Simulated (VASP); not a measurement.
Calculation: LDA (Ceperley-Alder, Perdew-Zunger) with spin-orbit coupling, VASP's LDA PAW potentials (set 64) (plane waves; VASP).

Input for VASP

POSCAR:
```
Ga3Tc
1
   -1.8956450000     1.8956450000     4.0457500000
    1.8956450000    -1.8956450000     4.0457500000
    1.8956450000     1.8956450000    -4.0457500000
Ga Tc
3 1
Direct
  0.7500000000   0.2500000000   0.5000000000
  0.2500000000   0.7500000000   0.5000000000
  0.5000000000   0.5000000000   0.0000000000
  0.0000000000   0.0000000000   0.0000000000
```

KPOINTS:
```
K-points
0
G
 9 9 9
```

INCAR:
```
SYSTEM = Ga3Tc
PREC = Accurate; ENCUT = 300; LREAL = F
LASPH = T
EDIFF = 1E-6; NELM = 100; ALGO = Normal
LMAXMIX = 4
ISMEAR = 0; SIGMA = 0.1
GGA_COMPAT = F
MAGMOM = 12*0.0; LSORBIT = T; LNONCOLLINEAR = T
ISIF = 2
LWAVE = F; LCHARG = F; LORBIT = 11
```

POTCAR, in this order: Ga_d Tc_pv (LDA.64 set). Program: vasp_ncl.

Output of the run:

### OSZICAR
```
       N       E                     dE             d eps       ncg     rms          rms(c)
DAV:   1     0.549178055721E+03    0.54918E+03   -0.16835E+04 10404   0.234E+03
DAV:   2     0.633955671836E+02   -0.48578E+03   -0.47378E+03  9570   0.646E+02
DAV:   3    -0.188643517628E+02   -0.82260E+02   -0.79115E+02 10698   0.204E+02
DAV:   4    -0.234442575904E+02   -0.45799E+01   -0.44566E+01 10712   0.529E+01
DAV:   5    -0.236331927813E+02   -0.18894E+00   -0.18776E+00 13258   0.104E+01    0.117E+01
DAV:   6    -0.231625365107E+02    0.47066E+00   -0.17002E+00 10450   0.118E+01    0.423E+00
DAV:   7    -0.230581022356E+02    0.10443E+00   -0.55380E-01 11778   0.563E+00    0.348E+00
DAV:   8    -0.229954174299E+02    0.62685E-01   -0.22386E-01 10168   0.339E+00    0.453E-01
DAV:   9    -0.229935201391E+02    0.18973E-02   -0.16842E-02 11642   0.210E+00    0.151E-01
DAV:  10    -0.229933096959E+02    0.21044E-03   -0.21830E-03 10336   0.125E+00    0.595E-02
DAV:  11    -0.229933273066E+02   -0.17611E-04   -0.66702E-04 11228   0.355E-01    0.308E-02
DAV:  12    -0.229933228196E+02    0.44870E-05   -0.14072E-04 12548   0.133E-01    0.735E-03
DAV:  13    -0.229933230442E+02   -0.22464E-06   -0.14149E-05 10430   0.113E-01    0.265E-03
DAV:  14    -0.229933237367E+02   -0.69252E-06   -0.73130E-06 10652   0.208E-02
   1 F= -.22993324E+02 E0= -.22985631E+02  d E =-.153862E-01  mag=     0.0000    -0.0000    -0.0000
```

**OUTCAR**
```
------------------------ aborting loop because EDIFF is reached ----------------------------------------
  FORCE on cell =-STRESS in cart. coord.  units (eV):
  Direction    XX          YY          ZZ          XY          YZ          ZX
  --------------------------------------------------------------------------------------
  Total       -2.1666989     -2.1666989     -1.9208787      0.0000000     -0.0000000      0.0000000
  in kB      -59.6947438    -59.6947438    -52.9221489      0.0000000     -0.0000000      0.0000000
  external PRESSURE =     -57.4372122 kB  Pullay stress =       0.0000000 kB
  volume of cell :       58.15
      direct lattice vectors                 reciprocal lattice vectors
    -1.895645000  1.895645000  4.045750000     0.000000000  0.263762466  0.123586480
     1.895645000 -1.895645000  4.045750000     0.263762466  0.000000000  0.123586480
     1.895645000  1.895645000 -4.045750000     0.263762466  0.263762466  0.000000000
 POSITION                                       TOTAL-FORCE (eV/Angst)
 -----------------------------------------------------------------------------------
      0.00000      1.89565      2.02287        -0.000000     -0.000000     -0.000000
      1.89565      0.00000      2.02287        -0.000000      0.000000     -0.000000
      0.00000      0.00000      4.04575         0.000000      0.000000      0.000000
      0.00000      0.00000      0.00000         0.000000      0.000000      0.000000
 -----------------------------------------------------------------------------------
    total drift:                               -0.000000      0.000000      0.000000
  FREE ENERGIE OF THE ION-ELECTRON SYSTEM (eV)
  ---------------------------------------------------
  free  energy   TOTEN  =       -22.9933237367 eV

  energy  without entropy=      -22.9779375259  energy(sigma->0) =      -22.98563063

 total charge

# of ion       s       p       d       tot
------------------------------------------
    1        0.875   0.849  10.010  11.734
    2        0.875   0.849  10.010  11.734
    3        0.940   0.782  10.017  11.739
    4        0.316   6.315   5.355  11.985
--------------------------------------------------
tot          3.006   8.794  35.392  47.192

 magnetization (x)

# of ion       s       p       d       tot
------------------------------------------
    1        0.000  -0.000   0.000  -0.000
    2        0.000  -0.000   0.000   0.000
    3        0.000  -0.000   0.000  -0.000
    4       -0.000   0.000   0.000  -0.000
--------------------------------------------------
tot          0.000  -0.000   0.000   0.000

 magnetization (y)

# of ion       s       p       d       tot
------------------------------------------
    1        0.000   0.000  -0.000   0.000
    2        0.000   0.000  -0.000   0.000
    3        0.000   0.000  -0.000  -0.000
    4        0.000  -0.000   0.000  -0.000
--------------------------------------------------
tot          0.000   0.000  -0.000   0.000

 magnetization (z)

# of ion       s       p       d       tot
------------------------------------------
    1        0.000   0.000   0.000   0.000
    2        0.000   0.000   0.000   0.000
    3       -0.000   0.000  -0.000  -0.000
    4        0.000   0.000  -0.000  -0.000
--------------------------------------------------
tot         -0.000   0.000  -0.000  -0.000

 Ion:    1  E_soc:     -0.0132479

 Ion:    2  E_soc:     -0.0132479

 Ion:    3  E_soc:     -0.0129149

 Ion:    4  E_soc:     -0.2047963
```
(Selected blocks of OUTCAR.)

At this cut-off the stress carries a Pulay error, which pulls relaxed volumes low.

The structure comes from a computed database's Ga3Tc entry; how it stands against other phases isn't given here. The cell was not relaxed at this level. The run is one of a series of settings (GGA_COMPAT = .FALSE., LNONCOLLINEAR = .TRUE., LSORBIT = .TRUE., MAGMOM = 0.0 0.0 0.0 0.0 0.0 0.0 0.0 0.0 0.0 0.0 0.0 0.0, program vasp_ncl against the base run), some of them coarse on purpose.
